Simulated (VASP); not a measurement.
# PbCl2NH3 in VASP: notebook

Runs on PbCl2NH3. Level: PBE. Tasks: single point.

Everything below comes from runs of VASP 6.6.1. Logs are shortened: lines on timing, memory, paths and dates and some standing lists are left out, and cuts for length are marked.

**1. The cell of the first run**

The cell holds a molecule in a box, 7 atoms: a = 12.660 Å, b = 12.960 Å, c = 10.620 Å, α = 90.00°, β = 90.00°, γ = 90.00°.

**2. Single point, PBE**

Contents of INCAR:

```
PREC = Accurate
ENCUT = 520
EDIFF = 1E-6
ISMEAR = 0
SIGMA = 0.01
LREAL = False
LASPH = True
NELM = 60
ALGO = Normal
ISIF = 2
LWAVE = False
LCHARG = True
GGA = PE
LELF = True
LVHAR = True
NBANDS = 27
```

Contents of KPOINTS:

```
regular mesh
0
Gamma
  1 1 1
```

Contents of POSCAR:

```
H3PbNCl2
1.0
   12.6600000000      0.0000000000      0.0000000000
    0.0000000000     12.9600000000      0.0000000000
    0.0000000000      0.0000000000     10.6200000000
Pb Cl N H
1 2 1 3
Direct
    0.5012480300      0.5629066400      0.5760894500
    0.6443586100      0.5005293200      0.4237288100
    0.3743933600      0.6527901200      0.4237288100
    0.4096287500      0.4078950600      0.4819566900
    0.3737685600      0.3472222200      0.5273502800
    0.3554502400      0.4450354900      0.4251158200
    0.4696445500      0.3806304000      0.4251158200
```

Potentials or basis: VASP PAW PBE potentials, release 64 (Pb_d, Cl, N, H).

Started as:

```
> cat potpaw_PBE.64/Pb_d/POTCAR potpaw_PBE.64/Cl/POTCAR potpaw_PBE.64/N/POTCAR potpaw_PBE.64/H/POTCAR > POTCAR
> mpirun -np 1 vasp_gam > vasp.out
```

OUTCAR:

```text
PREC = Accurate
   ENCUT = 520
   EDIFF = 1E-6
   ISMEAR = 0
   LREAL = False
   LASPH = True
   NELM = 60
   ISIF = 2
   GGA = PE

 ion  position               nearest neighbor table
   1  0.501  0.563  0.576-   4 2.53   2 2.56   3 2.56
   2  0.644  0.501  0.424-   1 2.56
   3  0.374  0.653  0.424-   1 2.56
   4  0.410  0.408  0.482-   5 1.03   6 1.03   7 1.03   1 2.53
   5  0.374  0.347  0.527-   4 1.03
   6  0.355  0.445  0.425-   4 1.03
   7  0.470  0.381  0.425-   4 1.03

  LATTYP: Found a simple orthorhombic cell.
 ALAT       =    10.6200000000
 B/A-ratio  =     1.1920903955
 C/A-ratio  =     1.2203389831

  Lattice vectors:

 A1 = (   0.0000000000,   0.0000000000,  10.6200000000)
 A2 = (  12.6600000000,   0.0000000000,   0.0000000000)
 A3 = (   0.0000000000,  12.9600000000,   0.0000000000)

Analysis of symmetry for initial positions (statically):
=====================================================================
 Subroutine PRICEL returns:
 Original cell was already a primitive cell.

 Routine SETGRP: Setting up the symmetry group for a
 simple orthorhombic supercell.

 Subroutine GETGRP returns: Found  1 space group operations
 (whereof  1 operations were pure point group operations)
 out of a pool of  8 trial point group operations.

The static configuration has the point symmetry C_1 .

Analysis of symmetry for dynamics (positions and initial velocities):
=====================================================================
 Subroutine PRICEL returns:
 Original cell was already a primitive cell.

 Routine SETGRP: Setting up the symmetry group for a
 simple orthorhombic supercell.

 Subroutine GETGRP returns: Found  1 space group operations
 (whereof  1 operations were pure point group operations)
 out of a pool of  8 trial point group operations.

The dynamic configuration has the point symmetry C_1 .

 Subroutine INISYM returns: Found  1 space group operations
 (whereof  1 operations are pure point group operations),
 and found     1 'primitive' translations

----------------------------------------------------------------------------------------

                                     Primitive cell

  volume of cell :    1742.4616

  direct lattice vectors                    reciprocal lattice vectors
    12.660000000  0.000000000  0.000000000     0.078988942  0.000000000  0.000000000
     0.000000000 12.960000000  0.000000000     0.000000000  0.077160494  0.000000000
     0.000000000  0.000000000 10.620000000     0.000000000  0.000000000  0.094161959

  length of vectors
    12.660000000 12.960000000 10.620000000     0.078988942  0.077160494  0.094161959

  position of ions in fractional coordinates (direct lattice)
     0.501248030  0.562906640  0.576089450
     0.644358610  0.500529320  0.423728810
     0.374393360  0.652790120  0.423728810
     0.409628750  0.407895060  0.481956690
     0.373768560  0.347222220  0.527350280
     0.355450240  0.445035490  0.425115820
     0.469644550  0.380630400  0.425115820

  ion indices of the primitive-cell ions
   primitive index   ion index
                 1           1
                 2           2
                 3           3
                 4           4
                 5           5
                 6           6
                 7           7

----------------------------------------------------------------------------------------

 KPOINTS: regular mesh

Automatic generation of k-mesh.
 Grid dimensions read from file:
 generate k-points for:    1    1    1

 Generating k-lattice:

  Cartesian coordinates                     Fractional coordinates (reciprocal lattice)
     0.078988942  0.000000000  0.000000000     1.000000000  0.000000000  0.000000000
     0.000000000  0.077160494  0.000000000     0.000000000  1.000000000  0.000000000
     0.000000000  0.000000000  0.094161959     0.000000000  0.000000000  1.000000000

  Length of vectors
     0.078988942  0.077160494  0.094161959

  Shift w.r.t. Gamma in fractional coordinates (k-lattice)
     0.000000000  0.000000000  0.000000000

 Subroutine IBZKPT returns following result:
 ===========================================

 Found      1 irreducible k-points:

 Following reciprocal coordinates:
            Coordinates               Weight
  0.000000  0.000000  0.000000      1.000000
   k-points           NKPTS =      1   k-points in BZ     NKDIM =      1   number of bands    NBANDS=     27
   number of dos      NEDOS =    301   number of ions     NIONS =      7
   total plane-waves  NPLWV = 737280
   dimension x,y,z NGX =    96 NGY =   96 NGZ =   80
   dimension x,y,z NGXF=   192 NGYF=  192 NGZF=  160
   ions per type =               1   2   1   3
   NGX,Y,Z   is equivalent  to a cutoff of  12.61, 12.31, 12.52 a.u.
   NGXF,Y,Z  is equivalent  to a cutoff of  25.21, 24.63, 25.05 a.u.
 SYSTEM =  unknown system
   PREC   = accura    normal or accurate (medium, high low for compatibility)
   ISTART =      0    job   : 0-new  1-cont  2-samecut
   ICHARG =      2    charge: 1-file 2-atom 10-const
   ISPIN  =      1    spin polarized calculation?
   LNONCOLLINEAR =      F non collinear calculations
   LSORBIT =      F    spin-orbit coupling
   LASPH  =      T    aspherical Exc in radial PAW
   ENCUT  =  520.0 eV  38.22 Ry    6.18 a.u.  23.54 24.10 19.75*2*pi/ulx,y,z
   NELM   =     60;   NELMIN=  2; NELMDL= -5     # of ELM steps
   EDIFF  = 0.1E-05   stopping-criterion for ELM
   LREAL  =      F    real-space projection
   EDIFFG = 0.1E-04   stopping-criterion for IOM
   NSW    =      0    number of steps for IOM
   IBRION =     -1    ionic relax: 0-MD 1-quasi-New 2-CG
   NFREE  =      0    steps in history (QN), initial steepest desc. (CG)
   ISIF   =      2    stress and relaxation
   ISYM   =      2    0-nonsym 1-usesym 2-fastsym
   POTIM  = 0.5000    time-step for ionic-motion
   TEBEG  =    0.0;   TEEND  =   0.0 temperature during run
   PSTRESS=    0.0 pullay stress
   NELECT =      36.0000    total number of electrons
   NUPDOWN=      -1.0000    fix difference up-down
   EMIN   =  10.00;   EMAX   =-10.00  energy-range for DOS
   EFERMI =   0.00;   METHOD = LEGACY
   ISMEAR =     0;   SIGMA  =   0.01  broadening in eV -4-tet -1-fermi 0-gaus
   EFERMI_NEDOS =   21; number of points for ismear=-14 and -15
   IALGO  =     38    algorithm
   IMIX   =      4    mixing-type and parameters
     AMIX     =   0.40;   BMIX     =  1.00
     AMIX_MAG =   1.60;   BMIX_MAG =  1.00
  volume/ion in A,a.u.               =     248.92      1679.82
  Fermi-wavevector in a.u.,A,eV,Ry     =   0.449215  0.848894  2.745580  0.201794
  Thomas-Fermi vector in A             =   1.429161
   LORBIT       =      0    0 simple, 1 ext, 2 COOP (PROOUT), +10 PAW based schemes
   GGA     = PE    functional components
   LHFCALC =     F    Hartree Fock is set to
   AEXX    =    0.0000 exact exchange contribution
   IVDW    =     0    specifies the selected vdW correction
   LEPSILON=     F    determine dielectric tensor
   LRPA    =     F    only Hartree local field effects (RPA)
 non-spin polarized calculation
 Gauss-broadening in eV      SIGMA  =   0.01
  energy-cutoff  :      520.00
  volume of cell :     1742.46
 maximum number of plane-waves:     23439
 NGX is ok and might be reduce to    96
   NGX = 47   NGY = 49   NGZ = 39

 number of electron      36.0000001 magnetization

 Free energy of the ion-electron system (eV)
  ---------------------------------------------------
  ext. energy  EPLUGINS =         0.00000000
  ---------------------------------------------------
  free energy    TOTEN  =       -29.84337423 eV

  energy without entropy =      -29.84337423  energy(sigma->0) =      -29.84337423

 E-fermi :  -6.0532     XC(G=0):  -1.1004

 val. band max:       -6.1118620756   @ k =   0.0000   0.0000   0.0000
 cond. band min:      -1.8938580945   @ k =   0.0000   0.0000   0.0000
 fundamental gap:      4.2180039811
 Fermi energy:        -6.0531943686

 k-point     1 :       0.0000    0.0000    0.0000
  band No.  band energies     occupation
      1     -22.4409      2.00000
      2     -21.3227      2.00000
      3     -21.2727      2.00000
      4     -21.1917      2.00000
      5     -21.1680      2.00000
      6     -21.1109      2.00000
[... 19 lines left out ...]
     26       1.0503      0.00000
     27       1.0990      0.00000

------------------------ aborting loop because EDIFF is reached ----------------------------------------

  FORCE on cell =-STRESS in cart. coord.  units (eV):
  Direction    XX          YY          ZZ          XY          YZ          ZX
  --------------------------------------------------------------------------------------
  -------------------------------------------------------------------------------------
  Total       -0.7505375     -0.5457307     -0.6860589      0.2035640      0.0520382      0.0298205
  in kB       -0.6901123     -0.5017943     -0.6308248      0.1871752      0.0478487      0.0274196
  external PRESSURE =      -0.6075771 kB  Pullay stress =       0.0000000 kB

 VOLUME and BASIS-vectors are now :
 -----------------------------------------------------------------------------
  energy-cutoff  :      520.00
  volume of cell :     1742.46
      direct lattice vectors                 reciprocal lattice vectors
    12.660000000  0.000000000  0.000000000     0.078988942  0.000000000  0.000000000
     0.000000000 12.960000000  0.000000000     0.000000000  0.077160494  0.000000000
     0.000000000  0.000000000 10.620000000     0.000000000  0.000000000  0.094161959

 POSITION                                       TOTAL-FORCE (eV/Angst)
 -----------------------------------------------------------------------------------
      6.34580      7.29527      6.11807        -0.042085     -0.074492     -0.159919
      8.15758      6.48686      4.50000        -0.062534      0.068327      0.058228
      4.73982      8.46016      4.50000         0.095957     -0.013956      0.058629
      5.18590      5.28632      5.11838        -0.068507     -0.121133     -0.248836
      4.73191      4.50000      5.60046         0.139274      0.244385     -0.126634
      4.50000      5.76766      4.51473         0.183152     -0.176075      0.209312
      5.94570      4.93297      4.51473        -0.245259      0.072944      0.209221
 -----------------------------------------------------------------------------------
    total drift:                               -0.000775     -0.000466     -0.000537

  FREE ENERGIE OF THE ION-ELECTRON SYSTEM (eV)
  ---------------------------------------------------
  free  energy   TOTEN  =       -29.8433742259 eV

  energy  without entropy=      -29.8433742259  energy(sigma->0) =      -29.84337423
```

It took 2.7 min on 1 thread of Intel Xeon 6975P-C (Granite Rapids), shared host; peak memory 1.2 GiB.

What came out:

* Free energy: -29.8434 eV
* Largest force: 0.331 eV/Å
* Gap between the frontier levels: 4.22 eV

Forces in eV/Å, atoms in the order of the input:
```
Pb  -0.042 -0.074 -0.160
Cl  -0.063  0.068  0.058
Cl   0.096 -0.014  0.059
N   -0.069 -0.121 -0.249
H    0.139  0.244 -0.127
H    0.183 -0.176  0.209
H   -0.245  0.073  0.209
```

Caveat: spin-orbit coupling is left out, which moves the levels of the heavy elements.

**3. Single point, PBE, non-collinear spin, zero start, spin-orbit coupling**

Contents of INCAR:

```
SYSTEM = H3PbNCl2
ALGO = Normal
EDIFF = 1E-6
ENCUT = 520
GGA = PE
GGA_COMPAT = .False.
ISIF = 2
ISMEAR = 0
LASPH = .True.
LCHARG = .False.
LORBIT = 11
LORBMOM = .True.
LREAL = .False.
LSORBIT = .True.
LWAVE = .False.
MAGMOM = 0 0 0 0 0 0 0 0 0 0 0 0 0 0 0 0 0 0 0 0 0
NBANDS = 53
NELM = 150
PREC = Accurate
SIGMA = 0.01
```

Contents of KPOINTS:

```
k-points
0
Gamma
  1 1 1
  0 0 0
```

POSCAR is that of step 2.

Potentials or basis: VASP PAW PBE potentials, release 64 (Pb_d, Cl, N, H).

Started as:

```
> cat potpaw_PBE.64/Pb_d/POTCAR potpaw_PBE.64/Cl/POTCAR potpaw_PBE.64/N/POTCAR potpaw_PBE.64/H/POTCAR > POTCAR
> mpirun -np 1 vasp_ncl > vasp.out
```

It took 17 min on 1 thread of Intel Xeon 6975P-C (Granite Rapids), shared host; peak memory 4 GiB.

It converged, with:

- Free energy: -30.2392 eV
- Largest force: 0.332 eV/Å
- Net moment: 0.00 μB per cell
- Valence electrons inside the program's atomic spheres: Pb 11.86; Cl 5.10; N 3.95; H 0.71, 0.70 (each value once)

Forces in eV/Å, atoms in the order of the input:
```
Pb  -0.039 -0.070 -0.187
Cl  -0.085  0.079  0.073
Cl   0.116 -0.028  0.073
N   -0.073 -0.129 -0.264
H    0.140  0.246 -0.120
H    0.185 -0.173  0.213
H   -0.244  0.076  0.213
```

Moments on the atoms (μB; x, y, z):
```
Pb  0.00 0.00 0.00
Cl  0.00 0.00 0.00
Cl  0.00 0.00 0.00
N   0.00 0.00 0.00
H   0.00 0.00 0.00
H   0.00 0.00 0.00
H   0.00 0.00 0.00
```
